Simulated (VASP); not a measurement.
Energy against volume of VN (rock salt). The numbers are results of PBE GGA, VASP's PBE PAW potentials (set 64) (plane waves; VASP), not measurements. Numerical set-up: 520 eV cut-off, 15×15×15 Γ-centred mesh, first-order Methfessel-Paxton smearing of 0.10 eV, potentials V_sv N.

| V (Å³/atom) | E (eV/atom) |
|---|---|
| 8.480 | -9.64164 |
| 8.742 | -9.65001 |
| 9.005 | -9.64287 |
| 9.267 | -9.62254 |

### Question
Fit these four points and predict the energy of the run at 8.218 Å³/atom.

### Answer
A cubic in V^(−2/3), the third-order Birch-Murnaghan form, passes through the four points with V0 = 8.75 Å³/atom and B0 = 314 GPa, and gives -9.6151 eV/atom there. The run gave -9.6151 eV/atom, +0.0 meV/atom from the fit; all five points give B0 = 314 GPa.

The compound is VN in the rock salt structure, which distorts at low temperature. It was relaxed first. The run is not spin-polarised, so no magnetic state was tried.
